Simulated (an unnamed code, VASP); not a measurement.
## Zr2CF2: VASP beside the unnamed code

```xyz
5
Lattice="3.2816 0.0000 0.0000 -1.6408 2.8420 0.0000 0.0000 0.0000 34.0000" Properties=species:S:1:pos:R:3 pbc="T T T"
Zr    0.0000    1.8946   18.2327
Zr    1.6408    0.9473   15.7673
C     0.0000    0.0000   17.0000
F     1.6408    0.9473   19.5684
F     0.0000    1.8946   14.4316
```

The cell was built by a generator and needn't be a form met in nature.

Alike in both runs: functional PBE; dispersion D3(BJ); k mesh 12 × 12 × 1; occupations gaussian, width 0.1 eV; no spin polarisation.

The unnamed code relaxed the structure, and its values are those at the end. VASP's run is a single point on that final structure, the one shown.

|  | VASP | unnamed code |
| --- | --- | --- |
| version | VASP 6.6.1 | unnamed code |
| potentials or method | VASP PAW PBE potentials, release 64 (Zr_sv, C, F) | scalar-relativistic, plane waves, PAW |
| plane-wave cutoff (eV) | 520 | 420 |
| valence electrons in the cell | 42 | 42 |

```tsv
	VASP	unnamed code	unnamed code less VASP
gap on the k mesh at the Fermi level (eV)	none	none	-
rms of the force components (eV/Å)	0.007	0.000	-0.0068
work function, face that differs most (eV)	4.02	3.99	-0.029
```

A gap of «none» marks a metal or a gap that the smearing closes.
